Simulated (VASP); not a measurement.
Output of a VASP run:

### OUTCAR
```
 ion  position               nearest neighbor table
   1  0.242  0.000  0.667-   5 2.42   6 2.42   3 3.79   2 3.79
   2  0.000  0.242  0.333-   4 2.42   6 2.42   3 3.79   1 3.79
   3  0.758  0.758  0.000-   4 2.42   5 2.42   2 3.79   1 3.79
   4  0.543  0.000  0.167-   2 2.42   3 2.42
   5  0.000  0.543  0.833-   1 2.42   3 2.42
   6  0.457  0.457  0.500-   1 2.42   2 2.42
  LATTYP: Found a hexagonal cell.
 ALAT       =     4.4874230000
 C/A-ratio  =     2.1995550676
 Subroutine PRICEL returns:
 Original cell was already a primitive cell.
 Subroutine GETGRP returns: Found  6 space group operations
The static configuration has the point symmetry C_2 .
 The point group associated with its full space group is D_3 .
The dynamic configuration has the point symmetry C_2 .
 Subroutine INISYM returns: Found  6 space group operations
 Subroutine IBZKPT returns following result:
 Found     10 irreducible k-points:

 Following reciprocal coordinates:
            Coordinates               Weight
  0.000000  0.000000  0.000000      1.000000
  0.200000  0.000000  0.000000      6.000000
  0.400000  0.000000  0.000000      6.000000
  0.200000  0.200000  0.000000      6.000000
  0.400000  0.200000  0.000000      6.000000
  0.000000  0.000000  0.500000      1.000000
  0.200000  0.000000  0.500000      6.000000
  0.400000  0.000000  0.500000      6.000000
  0.200000  0.200000  0.500000      6.000000
  0.400000  0.200000  0.500000      6.000000
   k-points           NKPTS =     10   k-points in BZ     NKDIM =     10   number of bands    NBANDS=     32
   number of dos      NEDOS =    301   number of ions     NIONS =      6
   total plane-waves  NPLWV =  43904
   dimension x,y,z NGX =    28 NGY =   28 NGZ =   56
   dimension x,y,z NGXF=    56 NGYF=   56 NGZF=  112
   ions per type =               3   3
   PREC   = accura    normal or accurate (medium, high low for compatibility)
   ISTART =      0    job   : 0-new  1-cont  2-samecut
   ICHARG =      2    charge: 1-file 2-atom 10-const
   ISPIN  =      1    spin polarized calculation?
   LNONCOLLINEAR =      F non collinear calculations
   LSORBIT =      F    spin-orbit coupling
   INIWAV =      1    electr: 0-lowe 1-rand  2-diag
   ENCUT  =  300.0 eV  22.05 Ry    4.70 a.u.   6.34  6.34 13.94*2*pi/ulx,y,z
   NELM   =    100;   NELMIN=  2; NELMDL= -5     # of ELM steps
   EDIFF  = 0.1E-05   stopping-criterion for ELM
   LREAL  =      F    real-space projection
   NLSPLINE    = F    spline interpolate recip. space projectors
   LMAXMIX     =    6 max onsite mixed and CHGCAR
   VOSKOWN=      0    Vosko Wilk Nusair interpolation
   EDIFFG = 0.1E-04   stopping-criterion for IOM
   NSW    =      0    number of steps for IOM
   NBLOCK =      1;   KBLOCK =      1    inner block; outer block
   IBRION =     -1    ionic relax: 0-MD 1-quasi-New 2-CG
   NFREE  =      0    steps in history (QN), initial steepest desc. (CG)
   ISIF   =      2    stress and relaxation
   ISYM   =      2    0-nonsym 1-usesym 2-fastsym
   TEIN   =    0.0    initial temperature
   TEBEG  =    0.0;   TEEND  =   0.0 temperature during run
   SMASS  =  -3.00    Nose mass-parameter (am)
   PSTRESS=    0.0 pullay stress
   NELECT =      54.0000    total number of electrons
   EFERMI =   0.00;   METHOD = LEGACY
   ISMEAR =    -1;   SIGMA  =   0.02  broadening in eV -4-tet -1-fermi 0-gaus
   IALGO  =     38    algorithm
   LDIAG  =      T    sub-space diagonalisation (order eigenvalues)
   IMIX   =      4    mixing-type and parameters
     AMIX     =   0.40;   BMIX     =  1.00
     AMIX_MAG =   1.60;   BMIX_MAG =  1.00
     AMIN     =   0.10
   GGA     = PS    functional components
   VOSKOWN =     0    Vosko Wilk Nusair interpolation
   LHFCALC =     F    Hartree Fock is set to
   LHFONE  =     F    Hartree Fock one center treatment
   AEXX    =    0.0000 exact exchange contribution
   IVDW    =     0    specifies the selected vdW correction
   LEPSILON=     F    determine dielectric tensor
   LRPA    =     F    only Hartree local field effects (RPA)
...
```

**OSZICAR**
```
       N       E                     dE             d eps       ncg     rms          rms(c)
DAV:   1     0.274877219708E+03    0.27488E+03   -0.18801E+04   648   0.977E+02
DAV:   2    -0.158483015358E+01   -0.27646E+03   -0.27090E+03   744   0.284E+02
DAV:   3    -0.169681108157E+02   -0.15383E+02   -0.15317E+02   800   0.657E+01
DAV:   4    -0.171509372947E+02   -0.18283E+00   -0.18276E+00   728   0.754E+00
DAV:   5    -0.171542771614E+02   -0.33399E-02   -0.33397E-02   784   0.972E-01    0.143E+01
DAV:   6    -0.154604701111E+02    0.16938E+01   -0.47976E+00   816   0.196E+01    0.114E+01
DAV:   7    -0.154565861794E+02    0.38839E-02   -0.13031E+00   760   0.515E+00    0.513E+00
DAV:   8    -0.154346389576E+02    0.21947E-01   -0.14596E-01   704   0.303E+00    0.720E-01
DAV:   9    -0.154310028211E+02    0.36361E-02   -0.24279E-02   744   0.131E+00    0.171E-01
DAV:  10    -0.154312705371E+02   -0.26772E-03   -0.16208E-03   744   0.219E-01    0.144E-01
DAV:  11    -0.154313483859E+02   -0.77849E-04   -0.40770E-04   736   0.141E-01    0.314E-02
DAV:  12    -0.154313510677E+02   -0.26818E-05   -0.61342E-05   744   0.504E-02    0.161E-02
DAV:  13    -0.154313525646E+02   -0.14969E-05   -0.41845E-06   680   0.183E-02    0.104E-02
DAV:  14    -0.154313521867E+02    0.37795E-06   -0.15035E-06   408   0.112E-02
   1 F= -.15431352E+02 E0= -.15431352E+02  d E =-.249515E-11
```

**OUTCAR**
```
------------------------ aborting loop because EDIFF is reached ----------------------------------------
  FORCE on cell =-STRESS in cart. coord.  units (eV):
  Direction    XX          YY          ZZ          XY          YZ          ZX
  --------------------------------------------------------------------------------------
  Total       -4.5932030     -4.5932023     -6.1704339      0.0000006      0.0000000      0.0000000
  in kB      -42.7533116    -42.7533046    -57.4341001      0.0000055      0.0000000      0.0000000
  external PRESSURE =     -47.6469054 kB  Pullay stress =       0.0000000 kB
  volume of cell :      172.13
      direct lattice vectors                 reciprocal lattice vectors
     4.487423000  0.000000000  0.000000000     0.222845049  0.128659688  0.000000000
    -2.243712000  3.886222000  0.000000000     0.000000000  0.257319319  0.000000000
     0.000000000  0.000000000  9.870334000     0.000000000  0.000000000  0.101313694
  FREE ENERGIE OF THE ION-ELECTRON SYSTEM (eV)
  ---------------------------------------------------
  free  energy   TOTEN  =       -15.4313521867 eV

  energy  without entropy=      -15.4313521867  energy(sigma->0) =      -15.43135219
```
(Selected blocks of OUTCAR.)

### POSCAR
```
HgS
1
    4.4874230000     0.0000000000     0.0000000000
   -2.2437120000     3.8862220000     0.0000000000
    0.0000000000     0.0000000000     9.8703340000
Hg S
3 3
Direct
  0.2415500000   0.0000000000   0.6666670000
  0.0000000000   0.2415500000   0.3333330000
  0.7584500000   0.7584500000   0.0000000000
  0.5434900000   0.0000000000   0.1666670000
  0.0000000000   0.5434900000   0.8333330000
  0.4565100000   0.4565100000   0.5000000000
```

Problem. Write an INCAR and KPOINTS that could have produced this output.

Solution. Several could match; the one computed here: the input of the run itself, PBEsol GGA, plane waves, VASP's PBE PAW potentials (set 64).

KPOINTS:
```
Regular mesh
0
gamma
5 5 2
0 0 0
```

INCAR:
```
# general
SYSTEM   =  HgS
PREC     =  Accurate
ENCUT    =  300   # plane-wave cut-off (eV)
LREAL    =  .FALSE.
LASPH    =  .TRUE.

# electronic loop
EDIFF    =  1E-6
NELM     =  100
ALGO     =  Normal   # blocked Davidson
LMAXMIX  =  6   # l cut-off of mixed one-centre charges

# smearing
ISMEAR   =  -1
SIGMA    =  0.02

# functional
GGA      =  PS   # PBEsol

# ions
ISIF     =  2   # forces and stress, cell fixed

# output
LWAVE    =  .FALSE.
LCHARG   =  .FALSE.
```

POTCAR, in this order: Hg S (PBE.64 set). Program: vasp_std.

The structure comes from a computed database's HgS entry, a phase known from measurement. The cell was not relaxed at this level. The run is one of a series of settings (GGA = PS against the base run), some of them coarse on purpose.
